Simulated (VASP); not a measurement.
Calculation: LDA (Ceperley-Alder, Perdew-Zunger), VASP's LDA PAW potentials (set 64) (plane waves; VASP).

VASP input:

### INCAR
```
! general
SYSTEM  = MoSe2
PREC    = Accurate
ENCUT   = 520
LREAL   = .FALSE.
LASPH   = .TRUE.

! electronic loop
EDIFF   = 1E-7
NELM    = 100
ALGO    = Normal
LMAXMIX = 4

! smearing
ISMEAR  = 0
SIGMA   = 0.05

! ions
IBRION  = 2
NSW     = 30
ISIF    = 4
EDIFFG  = -0.01

! output
LWAVE   = .FALSE.
LCHARG  = .FALSE.
```

File KPOINTS:
```
Automatic mesh
0
Gamma
8 8 2
0 0 0
```

### POSCAR
```
MoSe2
1
    1.5918563047    -2.7571763960     0.0000000000
    1.5918563047     2.7571763960     0.0000000000
    0.0000000000     0.0000000000    12.5077311690
Mo Se
2 4
Direct
  0.3333330000   0.6666670000   0.2500000000
  0.6666670000   0.3333330000   0.7500000000
  0.3333330000   0.6666670000   0.8801360961
  0.6666670000   0.3333330000   0.3801360961
  0.6666670000   0.3333330000   0.1198639039
  0.3333330000   0.6666670000   0.6198639039
```

POTCAR, in this order: Mo_sv Se (LDA.64 set). Program: vasp_std.

The run wrote:

### OSZICAR
```
       N       E                     dE             d eps       ncg     rms          rms(c)
DAV:   1     0.480552686421E+03    0.48055E+03   -0.29111E+04  1384   0.159E+03
DAV:   2    -0.165400757937E+02   -0.49709E+03   -0.48696E+03  1465   0.412E+02
DAV:   3    -0.463019182871E+02   -0.29762E+02   -0.29444E+02  1583   0.839E+01
DAV:   4    -0.468797304525E+02   -0.57781E+00   -0.57640E+00  1452   0.114E+01
DAV:   5    -0.468913612705E+02   -0.11631E-01   -0.11627E-01  1577   0.144E+00    0.319E+01
DAV:   6    -0.455568870568E+02    0.13345E+01   -0.10664E+01  1467   0.192E+01    0.881E+00
DAV:   7    -0.453335625915E+02    0.22332E+00   -0.62583E+00  1388   0.125E+01    0.782E+00
DAV:   8    -0.450572983482E+02    0.27626E+00   -0.12221E+00  1447   0.622E+00    0.175E+00
DAV:   9    -0.450610786355E+02   -0.37803E-02   -0.10467E-01  1604   0.151E+00    0.847E-01
DAV:  10    -0.450567347501E+02    0.43439E-02   -0.25791E-02  1552   0.974E-01    0.880E-02
DAV:  11    -0.450567826855E+02   -0.47935E-04   -0.88505E-04  1464   0.166E-01    0.348E-02
DAV:  12    -0.450567821173E+02    0.56813E-06   -0.49279E-05  1455   0.353E-02    0.201E-02
DAV:  13    -0.450567814953E+02    0.62203E-06   -0.30816E-05  1628   0.312E-02    0.168E-02
DAV:  14    -0.450567806262E+02    0.86906E-06   -0.51374E-06  1556   0.145E-02    0.174E-03
DAV:  15    -0.450567806458E+02   -0.19532E-07   -0.31622E-07  1325   0.248E-03
   1 F= -.45056781E+02 E0= -.45056781E+02  d E =-.450568E+02
       N       E                     dE             d eps       ncg     rms          rms(c)
DAV:   1    -0.451430486358E+02   -0.86268E-01   -0.92425E+00  1247   0.147E+01    0.254E+00
DAV:   2    -0.451600425926E+02   -0.16994E-01   -0.52742E-01  1437   0.301E+00    0.143E+00
DAV:   3    -0.451572163516E+02    0.28262E-02   -0.93079E-02  1459   0.162E+00    0.121E+00
DAV:   4    -0.451513235582E+02    0.58928E-02   -0.25651E-02  1523   0.834E-01    0.406E-01
DAV:   5    -0.451513650841E+02   -0.41526E-04   -0.20008E-03  1533   0.218E-01    0.653E-02
DAV:   6    -0.451512949707E+02    0.70113E-04   -0.24544E-04  1470   0.891E-02    0.410E-02
DAV:   7    -0.451512920707E+02    0.29000E-05   -0.23711E-05  1418   0.253E-02    0.769E-03
DAV:   8    -0.451512920346E+02    0.36140E-07   -0.10667E-06  1296   0.566E-03    0.494E-03
DAV:   9    -0.451512919974E+02    0.37129E-07   -0.16761E-07  1025   0.225E-03
   2 F= -.45151292E+02 E0= -.45151292E+02  d E =-.945114E-01
       N       E                     dE             d eps       ncg     rms          rms(c)
DAV:   1    -0.451529438421E+02   -0.16518E-02   -0.13961E-01  1247   0.179E+00    0.310E-01
DAV:   2    -0.451531972832E+02   -0.25344E-03   -0.73179E-03  1436   0.360E-01    0.169E-01
DAV:   3    -0.451531329026E+02    0.64381E-04   -0.77036E-04  1468   0.152E-01    0.129E-01
DAV:   4    -0.451530894209E+02    0.43482E-04   -0.36793E-04  1514   0.993E-02    0.356E-02
DAV:   5    -0.451530857609E+02    0.36600E-05   -0.34133E-05  1530   0.303E-02    0.698E-03
DAV:   6    -0.451530849956E+02    0.76531E-06   -0.31946E-06  1497   0.102E-02    0.286E-03
DAV:   7    -0.451530849602E+02    0.35345E-07   -0.19820E-07   988   0.244E-03
   3 F= -.45153085E+02 E0= -.45153085E+02  d E =-.963043E-01
       N       E                     dE             d eps       ncg     rms          rms(c)
DAV:   1    -0.453040610678E+02   -0.15098E+00   -0.64624E+00  1256   0.168E+01    0.214E+00
DAV:   2    -0.452162106804E+02    0.87850E-01   -0.58632E-01  1467   0.422E+00    0.141E+00
DAV:   3    -0.451941323924E+02    0.22078E-01   -0.87374E-02  1476   0.174E+00    0.486E-01
DAV:   4    -0.451869674917E+02    0.71649E-02   -0.25264E-02  1406   0.840E-01    0.220E-01
DAV:   5    -0.451866982169E+02    0.26927E-03   -0.20619E-03  1381   0.226E-01    0.555E-02
DAV:   6    -0.451866810141E+02    0.17203E-04   -0.20436E-04  1560   0.675E-02    0.294E-02
DAV:   7    -0.451866796599E+02    0.13542E-05   -0.15905E-05  1539   0.226E-02    0.137E-02
DAV:   8    -0.451866789722E+02    0.68771E-06   -0.29527E-06  1469   0.109E-02    0.176E-03
DAV:   9    -0.451866789779E+02   -0.57516E-08   -0.21687E-07  1037   0.218E-03
   4 F= -.45186679E+02 E0= -.45186679E+02  d E =-.335940E-01
       N       E                     dE             d eps       ncg     rms          rms(c)
DAV:   1    -0.452600077871E+02   -0.73329E-01   -0.36434E+00  1256   0.127E+01    0.161E+00
DAV:   2    -0.452110136445E+02    0.48994E-01   -0.32361E-01  1467   0.315E+00    0.105E+00
DAV:   3    -0.451986189224E+02    0.12395E-01   -0.48630E-02  1469   0.130E+00    0.364E-01
DAV:   4    -0.451946289753E+02    0.39899E-02   -0.13998E-02  1406   0.627E-01    0.166E-01
DAV:   5    -0.451944765327E+02    0.15244E-03   -0.11473E-03  1402   0.168E-01    0.402E-02
DAV:   6    -0.451944679264E+02    0.86063E-05   -0.11321E-04  1525   0.503E-02    0.214E-02
DAV:   7    -0.451944672490E+02    0.67739E-06   -0.90245E-06  1546   0.172E-02    0.951E-03
DAV:   8    -0.451944669084E+02    0.34060E-06   -0.14864E-06  1458   0.764E-03    0.103E-03
DAV:   9    -0.451944669098E+02   -0.13742E-08   -0.13159E-07   927   0.171E-03
   5 F= -.45194467E+02 E0= -.45194467E+02  d E =-.413819E-01
       N       E                     dE             d eps       ncg     rms          rms(c)
DAV:   1    -0.451945984520E+02   -0.13154E-03   -0.79757E-03  1256   0.594E-01    0.768E-02
DAV:   2    -0.451944914250E+02    0.10703E-03   -0.72816E-04  1483   0.150E-01    0.497E-02
DAV:   3    -0.451944633780E+02    0.28047E-04   -0.11080E-04  1446   0.615E-02    0.172E-02
DAV:   4    -0.451944544969E+02    0.88812E-05   -0.30761E-05  1427   0.295E-02    0.812E-03
DAV:   5    -0.451944541563E+02    0.34055E-06   -0.24462E-06  1270   0.780E-03    0.184E-03
DAV:   6    -0.451944541374E+02    0.18952E-07   -0.26145E-07  1018   0.282E-03
   6 F= -.45194454E+02 E0= -.45194454E+02  d E =-.413692E-01
       N       E                     dE             d eps       ncg     rms          rms(c)
DAV:   1    -0.451948027169E+02   -0.34856E-03   -0.13162E-02  1255   0.820E-01    0.106E-01
DAV:   2    -0.451945614849E+02    0.24123E-03   -0.13737E-03  1466   0.193E-01    0.593E-02
DAV:   3    -0.451945010260E+02    0.60459E-04   -0.39143E-04  1476   0.111E-01    0.430E-02
DAV:   4    -0.451944800618E+02    0.20964E-04   -0.65800E-05  1448   0.436E-02    0.245E-02
DAV:   5    -0.451944783031E+02    0.17587E-05   -0.14567E-05  1532   0.196E-02    0.586E-03
DAV:   6    -0.451944782427E+02    0.60413E-07   -0.44924E-07  1276   0.374E-03
   7 F= -.45194478E+02 E0= -.45194478E+02  d E =-.241054E-04
       N       E                     dE             d eps       ncg     rms          rms(c)
DAV:   1    -0.451945467455E+02   -0.68442E-04   -0.20583E-03  1247   0.324E-01    0.421E-02
DAV:   2    -0.451945087487E+02    0.37997E-04   -0.21525E-04  1466   0.764E-02    0.237E-02
DAV:   3    -0.451944992338E+02    0.95149E-05   -0.61078E-05  1475   0.440E-02    0.170E-02
DAV:   4    -0.451944959560E+02    0.32778E-05   -0.10488E-05  1427   0.174E-02    0.966E-03
DAV:   5    -0.451944956846E+02    0.27133E-06   -0.22071E-06  1517   0.766E-03    0.236E-03
DAV:   6    -0.451944956774E+02    0.72305E-08   -0.70134E-08   753   0.155E-03
   8 F= -.45194496E+02 E0= -.45194496E+02  d E =-.415401E-04
```

File OUTCAR:
```
------------------------ aborting loop because EDIFF is reached ----------------------------------------
  FORCE on cell =-STRESS in cart. coord.  units (eV):
  Direction    XX          YY          ZZ          XY          YZ          ZX
  --------------------------------------------------------------------------------------
  Total        2.5910258      2.5910267      2.5964926      0.0000000      0.0000000      0.0000000
  in kB       37.8098857     37.8099000     37.8896615      0.0000000      0.0000000      0.0000000
  external PRESSURE =      37.8364824 kB  Pullay stress =       0.0000000 kB
  volume of cell :      109.79
      direct lattice vectors                 reciprocal lattice vectors
     1.607942423 -2.785038499 -0.000000000     0.310956408 -0.179530732  0.000000000
     1.607942423  2.785038499  0.000000000     0.310956408  0.179530732  0.000000000
    -0.000000000 -0.000000000 12.258723669    -0.000000000 -0.000000000  0.081574561
  FREE ENERGIE OF THE ION-ELECTRON SYSTEM (eV)
  ---------------------------------------------------
  free  energy   TOTEN  =       -45.1944956774 eV

  energy  without entropy=      -45.1944956774  energy(sigma->0) =      -45.19449568

 reached required accuracy - stopping structural energy minimisation
```
(Selected blocks of OUTCAR.)

### CONTCAR
```
MoSe2
   1.00000000000000
     1.6079424229248886   -2.7850384989246435   -0.0000000000000000
     1.6079424229248886    2.7850384989246435    0.0000000000000000
    -0.0000000000000000   -0.0000000000000000   12.2587236694477220
  Mo              Se
     2     4
Direct
     0.3333330000000032    0.6666669999999968    0.2500000000000000
     0.6666669999999968    0.3333330000000032    0.7500000000000000
     0.3333330000000032    0.6666669999999968    0.8858384879085140
     0.6666669999999968    0.3333330000000032    0.3858384879085140
     0.6666669999999968    0.3333330000000032    0.1141615120914860
     0.3333330000000032    0.6666669999999968    0.6141615120914860
```

OUTCAR:
```
 val. band max:        7.8006937568   @ k =   0.0000   0.0000   0.0000

 cond. band min:       8.3974442854   @ k =   0.2500   0.1250   0.0000


 Fermi energy:         8.0548514420

 k-point     1 :       0.0000    0.0000    0.0000
  band No.  band energies     occupation
      1     -53.1345      2.00000
      2     -53.1345      2.00000
      3     -27.5508      2.00000
      4     -27.5506      2.00000
      5     -27.2764      2.00000
      6     -27.2764      2.00000
      7     -27.2763      2.00000
      8     -27.2763      2.00000
      9      -7.6914      2.00000
     10      -7.1175      2.00000
     11      -6.7700      2.00000
     12      -5.9275      2.00000
     13       0.5920      2.00000
     14       2.3108      2.00000
     15       3.6846      2.00000
     16       5.0687      2.00000
     17       5.0687      2.00000
     18       5.0988      2.00000
     19       5.0989      2.00000
     20       6.1053      2.00000
     21       6.1053      2.00000
     22       6.2002      2.00000
     23       6.2002      2.00000
     24       6.2501      2.00000
     25       7.3177      2.00000
     26       7.8007      2.00000
     27      10.2493      0.00000
     28      10.2494      0.00000
     29      10.3663      0.00000
     30      10.3814      0.00000
     31      10.3815      0.00000

 k-point     2 :       0.1250    0.0000    0.0000
  band No.  band energies     occupation
      1     -53.1295      2.00000
      2     -53.1295      2.00000
      3     -27.5397      2.00000
      4     -27.5396      2.00000
      5     -27.3282      2.00000
      6     -27.3282      2.00000
      7     -27.2881      2.00000
      8     -27.2881      2.00000
      9      -7.4500      2.00000
     10      -6.8843      2.00000
     11      -6.6170      2.00000
     12      -5.8192      2.00000
     13       0.8755      2.00000
     14       2.5861      2.00000
     15       3.4555      2.00000
     16       4.4805      2.00000
     17       4.5656      2.00000
...
```

The compound is MoSe2 in the 2H layered structure. This cell is one point of a volume scan, at 0.94 of the reference volume. Symmetry was kept, so distortions that lower it aren't found.
